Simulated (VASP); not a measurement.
VASP runs on BaAl4 (space group I4/mmm) share one base input (PBEsol GGA, plane waves, VASP's PBE PAW potentials (set 64)) and change the settings named in each case.

**INCAR**
```
PREC = Accurate
ISMEAR = -1
LCHARG = .FALSE.
SIGMA = 0.1   ! width (eV)
LASPH = .TRUE.   ! aspherical one-centre terms
GGA = PS
NELM = 100   ! most electronic steps
LWAVE = .FALSE.
LMAXMIX = 4
ALGO = Normal   ! blocked Davidson
LREAL = .FALSE.
ISIF = 2   ! forces and stress, cell fixed
SYSTEM = BaAl4
EDIFF = 1E-6   ! SCF stop (eV)
ENCUT = 300
```

### KPOINTS
```
Automatic
0
Gamma
9 9 9
0 0 0
```

POSCAR:
```
BaAl4
1
   -2.2816450000     2.2816450000     5.6775400000
    2.2816450000    -2.2816450000     5.6775400000
    2.2816450000     2.2816450000    -5.6775400000
Ba Al
1 4
Direct
  0.0000000000   0.0000000000   0.0000000000
  0.2500000000   0.7500000000   0.5000000000
  0.7500000000   0.2500000000   0.5000000000
  0.3800600000   0.3800600000   0.0000000000
  0.6199400000   0.6199400000   0.0000000000
```

POTCAR, in this order: Ba_sv Al (PBE.64 set). Program: vasp_std.

```json
[
 {"change": "base run", "E(σ→0) (eV/atom)": "-3.9291", "pressure (GPa)": "-1.29", "−TS (eV)": "-0.0479"},
 {"change": "GGA removed, POTCAR Ba_sv Al (LDA.64 set)", "E(σ→0) (eV/atom)": "-4.0489", "pressure (GPa)": "-2.67", "−TS (eV)": "-0.0483"},
 {"change": "GGA_COMPAT = .FALSE., LNONCOLLINEAR = .TRUE., LSORBIT = .TRUE., MAGMOM = 0.0 0.0 0.0 0.0 0.0 0.0 0.0 0.0 0.0 0.0 0.0 0.0 0.0 0.0 0.0, program vasp_ncl", "E(σ→0) (eV/atom)": "-3.9693", "pressure (GPa)": "-1.32", "−TS (eV)": "-0.0480"},
 {"change": "KPOINTS 6×6×6 Γ-centred mesh", "E(σ→0) (eV/atom)": "-3.9339", "pressure (GPa)": "-1.30", "−TS (eV)": "-0.0424"}
]
```
 Energies of different potentials or functionals have different zeros.  Unless said otherwise, spin-orbit coupling is left out, though it shifts the bands of the heavy elements here. At 300 eV the pressure can carry a Pulay error.

Left out are runs that ran out of time, are held back, or changed the cell or the kind of run, fixed moments of cells without a moment, rows past the twelfth, gaps on odd meshes, pressures of charged cells and columns that move by less than the noise.

The structure comes from a computed database's BaAl4 entry; how it stands against other phases isn't given here. The cell was not relaxed at this level.
